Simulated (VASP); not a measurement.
Here is the system:

```
Hf
1.0
    6.38980     0.00000     0.00000
    3.19490     5.53373     0.00000
    0.00000     0.00000    21.53897
Hf
16
Direct
  0.83333   0.33333   0.32445
  0.33333   0.33333   0.32445
  0.83333   0.83333   0.32445
  0.33333   0.83333   0.32445
  0.00000   0.00000   0.44148
  0.50000   0.00000   0.44148
  0.00000   0.50000   0.44148
  0.50000   0.50000   0.44148
  0.83333   0.33333   0.55852
  0.33333   0.33333   0.55852
  0.83333   0.83333   0.55852
  0.33333   0.83333   0.55852
  0.00000   0.00000   0.67555
  0.50000   0.00000   0.67555
  0.00000   0.50000   0.67555
  0.50000   0.50000   0.67555
```

All values below come from PBE GGA, VASP's PBE PAW potentials (set 64) (plane waves; VASP 6.6.1). Numerical set-up: PREC = Normal, EDIFF = 1E-5, 400 eV cut-off, 5×5×1 Γ-centred mesh, first-order Methfessel-Paxton smearing of 0.10 eV, potentials Hf.

Task: The ions are relaxed. Which structure does the run end with?

Result: 
```
Hf
1.0
    6.38980     0.00000     0.00000
    3.19490     5.53373     0.00000
    0.00000     0.00000    21.53897
Hf
16
Direct
  0.83333   0.33333   0.32970
  0.33333   0.33333   0.32970
  0.83333   0.83333   0.32970
  0.33333   0.83333   0.32970
  0.00000   0.00000   0.43803
  0.50000   0.00000   0.43803
  0.00000   0.50000   0.43803
  0.50000   0.50000   0.43803
  0.83333   0.33333   0.56197
  0.33333   0.33333   0.56197
  0.83333   0.83333   0.56197
  0.33333   0.83333   0.56197
  0.00000   0.00000   0.67030
  0.50000   0.00000   0.67030
  0.00000   0.50000   0.67030
  0.50000   0.50000   0.67030
```

Task: How much energy does the relaxation gain?

Result: The energy (σ→0) changes by -46.2 meV/atom, in 10 ionic steps.

The cell is a thin slab with vacuum, built from Hf (hcp): (001) face.
